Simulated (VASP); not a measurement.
# Si8HW4C12 in VASP: work function with PBE

Aim: the work function of Si8HW4C12 with PBE.

Program: VASP 6.6.1. These are calculated values, not measurements. Logs are shortened: lines on timing, memory, paths and dates and some standing lists are left out, and cuts for length are marked.

## Step 1: The slab as given

The cell holds a slab with vacuum, 25 atoms: a = 3.081 Å, b = 3.081 Å, c = 43.269 Å, α = 90.00°, β = 90.00°, γ = 120.00°.

The cell was built by a generator and needn't be a form met in nature.

## Step 2: Work function, PBE

Input file INCAR:

```
ALGO = Fast
DIPOL = 0.5 0.5 0.485
EDIFF = 1E-6
ENCUT = 520
GGA = PE
IDIPOL = 3
ISIF = 2
ISMEAR = 1
KPAR = 4
LASPH = True
LCHARG = True
LDIPOL = True
LREAL = False
LVACPOTAV = True
LVHAR = True
LWAVE = False
NELM = 60
PREC = Accurate
SIGMA = 0.1
```

Input file KPOINTS:

```
k-points
0
Gamma
  16 16 1
```

Input file POSCAR:

```
Si8HW4C12                               
1.0
    3.0810000000      0.0000000000      0.0000000000
   -1.5405000000      2.6682242691      0.0000000000
    0.0000000000      0.0000000000     43.2690625000
  H               C               Si              W             
     1    12     8     4
Direct
     0.0000000000000000    0.0000000000000000    0.1399636672022065
     0.0000000000000000    0.0000000000000000    0.1655294341281209
     0.3333333332999970    0.6666666667000030    0.2234579785906267
     1.0000000000000000    0.0000000000000000    0.2819758727670367
     0.6666666667000030    0.3333333332999970    0.3407439736292315
     0.0000000000000000    0.0000000000000000    0.3992472762653678
     0.3333333332999970    0.6666666667000030    0.4580586396345179
     1.0000000000000000    0.0000000000000000    0.5165513033884531
     0.6666666667000030    0.3333333332999970    0.5753498613491119
     1.0000000000000000    1.0000000000000000    0.6332996213592993
     1.0000000000000000    0.0000000000000000    0.6941732546627374
     1.0000000000000000    0.0000000000000000    0.7579623888452951
     0.0000000000000000    0.0000000000000000    0.8231386968540367
     0.3333333332999970    0.6666666667000030    0.1795343994885449
     1.0000000000000000    0.0000000000000000    0.2381892355652400
     0.6666666667000030    0.3333333332999970    0.2967976561930462
     0.0000000000000000    0.0000000000000000    0.3554234031425981
     0.3333333332999970    0.6666666667000030    0.4140882109478947
     0.0000000000000000    0.0000000000000000    0.4727328698248553
     0.6666666667000030    0.3333333332999970    0.5313905874712327
     0.0000000000000000    0.0000000000000000    0.5900141097579391
     0.3333333332999970    0.6666666667000030    0.6595339513316726
     0.3333333332999970    0.6666666667000030    0.7248491731615748
     0.3333333332999970    0.6666666667000030    0.7898658569437514
     0.3333333332999970    0.6666666667000030    0.8535979158955992
```

Potentials or basis: VASP PAW PBE potentials, release 64 (H, C, Si, W_sv).

Started as:

```
$ cat potpaw_PBE.64/H/POTCAR potpaw_PBE.64/C/POTCAR potpaw_PBE.64/Si/POTCAR potpaw_PBE.64/W_sv/POTCAR > POTCAR
$ mpirun -np 4 vasp_std > vasp.out
```

OUTCAR:

```text
EDIFF = 1E-6
   ENCUT = 520
   GGA = PE
   ISIF = 2
   ISMEAR = 1
   LASPH = True
   LREAL = False
   NELM = 60
   PREC = Accurate

 ion  position               nearest neighbor table
   1  0.000  0.000  0.140-   2 1.11
   2  0.000  0.000  0.166-   1 1.11  14 1.88  14 1.88  14 1.88
   3  0.333  0.667  0.223-  15 1.89  15 1.89  15 1.89  14 1.90
   4  0.000  0.000  0.282-  16 1.89  16 1.89  16 1.89  15 1.89
   5  0.667  0.333  0.341-  17 1.89  17 1.89  17 1.89  16 1.90
   6  0.000  0.000  0.399-  18 1.89  18 1.89  18 1.89  17 1.90
   7  0.333  0.667  0.458-  19 1.89  19 1.89  19 1.89  18 1.90
   8  0.000  0.000  0.517-  20 1.89  20 1.89  20 1.89  19 1.90
   9  0.667  0.333  0.575-  21 1.89  21 1.89  21 1.89  20 1.90
  10  0.000  0.000  0.633-  21 1.87  22 2.11  22 2.11  22 2.11
  11  0.000  0.000  0.694-  23 2.22  23 2.22  23 2.22  22 2.33  22 2.33  22 2.33
  12  0.000  0.000  0.758-  24 2.25  24 2.25  24 2.25  23 2.28  23 2.28  23 2.28
  13  0.000  0.000  0.823-  25 2.21  25 2.21  25 2.21  24 2.29  24 2.29  24 2.29
  14  0.333  0.667  0.180-   2 1.88   2 1.88   2 1.88   3 1.90  15 3.10  15 3.10  15 3.10
  15  0.000  0.000  0.238-   3 1.89   3 1.89   3 1.89   4 1.89  16 3.10  16 3.10  16 3.10  14 3.10
                            14 3.10  14 3.10
  16  0.667  0.333  0.297-   4 1.89   4 1.89   4 1.89   5 1.90  15 3.10  15 3.10  15 3.10  17 3.10
                            17 3.10  17 3.10
[... 12 lines left out ...]
  24  0.333  0.667  0.790-  12 2.25  12 2.25  12 2.25  13 2.29  13 2.29  13 2.29  25 2.76  23 2.81

  25  0.333  0.667  0.854-  13 2.21  13 2.21  13 2.21  24 2.76

  LATTYP: Found a hexagonal cell.
 ALAT       =     3.0810000000
 C/A-ratio  =    14.0438372282

  Lattice vectors:

 A1 = (   3.0810000000,   0.0000000000,   0.0000000000)
 A2 = (  -1.5405000000,   2.6682242691,   0.0000000000)
 A3 = (   0.0000000000,   0.0000000000,  43.2690625000)

Analysis of symmetry for initial positions (statically):
=====================================================================
 Subroutine PRICEL returns:
 Original cell was already a primitive cell.

 Routine SETGRP: Setting up the symmetry group for a
 hexagonal supercell.

 Subroutine GETGRP returns: Found  6 space group operations
 (whereof  6 operations were pure point group operations)
 out of a pool of 24 trial point group operations.

The static configuration has the point symmetry C_3v.

Analysis of symmetry for dynamics (positions and initial velocities):
=====================================================================
 Subroutine PRICEL returns:
 Original cell was already a primitive cell.

 Routine SETGRP: Setting up the symmetry group for a
 hexagonal supercell.

 Subroutine GETGRP returns: Found  6 space group operations
 (whereof  6 operations were pure point group operations)
 out of a pool of 24 trial point group operations.

The dynamic configuration has the point symmetry C_3v.

 Subroutine INISYM returns: Found  6 space group operations
 (whereof  6 operations are pure point group operations),
 and found     1 'primitive' translations

----------------------------------------------------------------------------------------

                                     Primitive cell

  volume of cell :     355.7063

  direct lattice vectors                    reciprocal lattice vectors
     3.081000000  0.000000000  0.000000000     0.324569945  0.187390545  0.000000000
    -1.540500000  2.668224269  0.000000000     0.000000000  0.374781090  0.000000000
     0.000000000  0.000000000 43.269062500     0.000000000  0.000000000  0.023111201

  length of vectors
     3.081000000  3.081000000 43.269062500     0.374781090  0.374781090  0.023111201

  position of ions in fractional coordinates (direct lattice)
     0.000000000  0.000000000  0.139963667
     0.000000000  0.000000000  0.165529434
     0.333333333  0.666666667  0.223457979
     0.000000000  0.000000000  0.281975873
     0.666666667  0.333333333  0.340743974
     0.000000000  0.000000000  0.399247276
[... 17 lines left out ...]
     0.333333333  0.666666667  0.789865857
     0.333333333  0.666666667  0.853597916

  ion indices of the primitive-cell ions
   primitive index   ion index
                 1           1
                 2           2
                 3           3
                 4           4
                 5           5
                 6           6
[... 17 lines left out ...]
                24          24
                25          25

----------------------------------------------------------------------------------------

 KPOINTS: k-points

Automatic generation of k-mesh.
 Grid dimensions read from file:
 generate k-points for:   16   16    1

 Generating k-lattice:

  Cartesian coordinates                     Fractional coordinates (reciprocal lattice)
     0.020285622  0.011711909  0.000000000     0.062500000  0.000000000  0.000000000
     0.000000000  0.023423818  0.000000000     0.000000000  0.062500000  0.000000000
     0.000000000  0.000000000  0.023111201     0.000000000  0.000000000  1.000000000

  Length of vectors
     0.023423818  0.023423818  0.023111201

  Shift w.r.t. Gamma in fractional coordinates (k-lattice)
     0.000000000  0.000000000  0.000000000

 Subroutine IBZKPT returns following result:
 ===========================================

 Found     30 irreducible k-points:

 Following reciprocal coordinates:
            Coordinates               Weight
  0.000000  0.000000  0.000000      1.000000
  0.062500  0.000000  0.000000      6.000000
  0.125000  0.000000  0.000000      6.000000
  0.187500  0.000000  0.000000      6.000000
  0.250000  0.000000  0.000000      6.000000
  0.312500  0.000000  0.000000      6.000000
[... 16 lines left out ...]
  0.187500  0.187500  0.000000      6.000000
  0.250000  0.187500  0.000000     12.000000
 [... further k-points ...]
   k-points           NKPTS =     30   k-points in BZ     NKDIM =     30   number of bands    NBANDS=     82
   number of dos      NEDOS =    301   number of ions     NIONS =     25
   total plane-waves  NPLWV = 186624
   dimension x,y,z NGX =    24 NGY =   24 NGZ =  324
   dimension x,y,z NGXF=    48 NGYF=   48 NGZF=  648
   ions per type =               1  12   8   4
   NGX,Y,Z   is equivalent  to a cutoff of  12.95, 12.95, 12.45 a.u.
   NGXF,Y,Z  is equivalent  to a cutoff of  25.90, 25.90, 24.90 a.u.
 SYSTEM =  unknown system
   PREC   = accura    normal or accurate (medium, high low for compatibility)
   ISTART =      0    job   : 0-new  1-cont  2-samecut
   ICHARG =      2    charge: 1-file 2-atom 10-const
   ISPIN  =      1    spin polarized calculation?
   LNONCOLLINEAR =      F non collinear calculations
   LSORBIT =      F    spin-orbit coupling
   LASPH  =      T    aspherical Exc in radial PAW
   ENCUT  =  520.0 eV  38.22 Ry    6.18 a.u.   5.73  5.73 80.45*2*pi/ulx,y,z
   NELM   =     60;   NELMIN=  2; NELMDL= -5     # of ELM steps
   EDIFF  = 0.1E-05   stopping-criterion for ELM
   LREAL  =      F    real-space projection
   EDIFFG = 0.1E-04   stopping-criterion for IOM
   NSW    =      0    number of steps for IOM
   IBRION =     -1    ionic relax: 0-MD 1-quasi-New 2-CG
   NFREE  =      0    steps in history (QN), initial steepest desc. (CG)
   ISIF   =      2    stress and relaxation
   ISYM   =      2    0-nonsym 1-usesym 2-fastsym
   POTIM  = 0.5000    time-step for ionic-motion
   TEBEG  =    0.0;   TEEND  =   0.0 temperature during run
   PSTRESS=    0.0 pullay stress
   NELECT =     137.0000    total number of electrons
   NUPDOWN=      -1.0000    fix difference up-down
   EMIN   =  10.00;   EMAX   =-10.00  energy-range for DOS
   EFERMI =   0.00;   METHOD = LEGACY
   ISMEAR =     1;   SIGMA  =   0.10  broadening in eV -4-tet -1-fermi 0-gaus
   EFERMI_NEDOS =   21; number of points for ismear=-14 and -15
   IALGO  =     68    algorithm
   IMIX   =      4    mixing-type and parameters
     AMIX     =   0.40;   BMIX     =  1.00
     AMIX_MAG =   1.60;   BMIX_MAG =  1.00
  volume/ion in A,a.u.               =      14.23        96.02
  Fermi-wavevector in a.u.,A,eV,Ry     =   1.191108  2.250868 19.303110  1.418739
  Thomas-Fermi vector in A             =   2.327177
   LORBIT       =      0    0 simple, 1 ext, 2 COOP (PROOUT), +10 PAW based schemes
   GGA     = PE    functional components
   LHFCALC =     F    Hartree Fock is set to
   AEXX    =    0.0000 exact exchange contribution
   IVDW    =     0    specifies the selected vdW correction
   LEPSILON=     F    determine dielectric tensor
   LRPA    =     F    only Hartree local field effects (RPA)
 non-spin polarized calculation
 RMM-DIIS sequential band-by-band and
 Methfessel and Paxton  Order N= 1 SIGMA  =   0.10
  energy-cutoff  :      520.00
  volume of cell :      355.71
 maximum number of plane-waves:      9632
 NGX is ok and might be reduce to    24
   NGX = 11   NGY = 11   NGZ =161

 dipolmoment           0.000000      0.000000     -0.032138 electrons x Angstroem

 number of electron     137.0000008 magnetization

 dipolmoment           0.000000      0.000000      0.081361 electrons x Angstroem

 Free energy of the ion-electron system (eV)
  ---------------------------------------------------
  ext. energy  EPLUGINS =         0.00000000
  ---------------------------------------------------
  free energy    TOTEN  =      -209.76745398 eV

  energy without entropy =     -209.76835434  energy(sigma->0) =     -209.76775410

 E-fermi :   5.4734     XC(G=0):  -9.2523

 val. band max:        5.4691620798   @ k =   0.4375   0.0000   0.0000
 cond. band min:       5.5137882676   @ k =   0.4375   0.1250   0.0000
 fundamental gap:      0.0446261878
 Fermi energy:         5.4733701785

 k-point     1 :       0.0000    0.0000    0.0000
  band No.  band energies     occupation
      1     -68.8908      2.00000
      2     -68.7186      2.00000
      3     -68.7118      2.00000
      4     -68.5242      2.00000
      5     -33.3790      2.00000
      6     -33.0558      2.00000
[... 1981 lines left out ...]
     79       9.7391      0.00000
     80       9.9061      0.00000

 [... further k-points ...]

 [bands above 80 left out]

------------------------ aborting loop because EDIFF is reached ----------------------------------------

  FORCE on cell =-STRESS in cart. coord.  units (eV):
  Direction    XX          YY          ZZ          XY          YZ          ZX
  --------------------------------------------------------------------------------------
  -------------------------------------------------------------------------------------
  Total      -16.8590586    -16.8590586     -0.6263951     -0.0000000      0.0000000      0.0000000
  in kB      -75.9368170    -75.9368171     -2.8214178     -0.0000000      0.0000000      0.0000000
  external PRESSURE =     -51.5650173 kB  Pullay stress =       0.0000000 kB

 VOLUME and BASIS-vectors are now :
 -----------------------------------------------------------------------------
  energy-cutoff  :      520.00
  volume of cell :      355.71
      direct lattice vectors                 reciprocal lattice vectors
     3.081000000  0.000000000  0.000000000     0.324569945  0.187390545  0.000000000
    -1.540500000  2.668224269  0.000000000     0.000000000  0.374781090  0.000000000
     0.000000000  0.000000000 43.269062500     0.000000000  0.000000000  0.023111201

 POSITION                                       TOTAL-FORCE (eV/Angst)
 -----------------------------------------------------------------------------------
      0.00000      0.00000      6.05610        -0.000000     -0.000000      0.006190
      0.00000      0.00000      7.16230        -0.000000     -0.000000      0.014745
     -0.00000      1.77882      9.66882         0.000000     -0.000000      0.010637
      0.00000      0.00000     12.20083         0.000000     -0.000000      0.011971
      1.54050      0.88941     14.74367         0.000000     -0.000000      0.019276
      0.00000      0.00000     17.27506        -0.000000     -0.000000      0.020747
[... 17 lines left out ...]
     -0.00000      1.77882     34.17676         0.000000     -0.000000     -0.008119
     -0.00000      1.77882     36.93438        -0.000000      0.000000      0.007236
 -----------------------------------------------------------------------------------
    total drift:                                0.000001     -0.000000      0.000606

  FREE ENERGIE OF THE ION-ELECTRON SYSTEM (eV)
  ---------------------------------------------------
  free  energy   TOTEN  =      -209.7674539761 eV

  energy  without entropy=     -209.7683543375  energy(sigma->0) =     -209.76775410

 vacuum level on the upper side and lower side of the slab        10.558         8.773
```

It took 15 min on 4 MPI ranks of AMD EPYC 9R45 (Zen 5), shared host; peak memory 0.91 GiB.

Results:

```yaml
Free_energy: -209.7675 eV
Largest_force: 0.022 eV/Å
Band_gap_on_the_k_mesh: none (metal or under the smearing width)
Work_function_of_the_upper_face: 5.08 eV
Work_function_of_the_lower_face: 3.30 eV
```

Forces in eV/Å, atoms in the order of the input:
```
H    0.000  0.000  0.006
C    0.000  0.000  0.015
C    0.000  0.000  0.011
C    0.000  0.000  0.012
C    0.000  0.000  0.019
C    0.000  0.000  0.021
C    0.000  0.000  0.007
C    0.000  0.000  0.020
C    0.000  0.000  0.014
C    0.000  0.000  0.003
C    0.000  0.000 -0.003
C    0.000  0.000  0.000
C    0.000  0.000 -0.002
Si   0.000  0.000 -0.011
Si   0.000  0.000 -0.007
Si   0.000  0.000 -0.008
Si   0.000  0.000 -0.006
Si   0.000  0.000 -0.020
Si   0.000  0.000 -0.016
Si   0.000  0.000 -0.021
Si   0.000  0.000 -0.022
W    0.000  0.000 -0.002
W    0.000  0.000 -0.007
W    0.000  0.000 -0.008
W    0.000  0.000  0.007
```

Levels at points of the mesh, in eV from the Fermi level:
| k point | band 65 | band 66 | band 67 | band 68 | band 69 | band 70 | band 71 | band 72 | band 73 | band 74 |
| --- | --- | --- | --- | --- | --- | --- | --- | --- | --- | --- |
| (0.00, 0.00, 0.00) | -0.44 | -0.34 | -0.34 | 0.10 | 0.10 | 0.62 | 0.93 | 1.18 | 1.18 | 2.19 |
| (0.50, 0.00, 0.00) | -1.09 | -0.91 | -0.48 | 0.19 | 0.34 | 1.86 | 1.95 | 1.99 | 2.17 | 2.32 |

Spin-orbit coupling is left out, which matters for the levels of W.
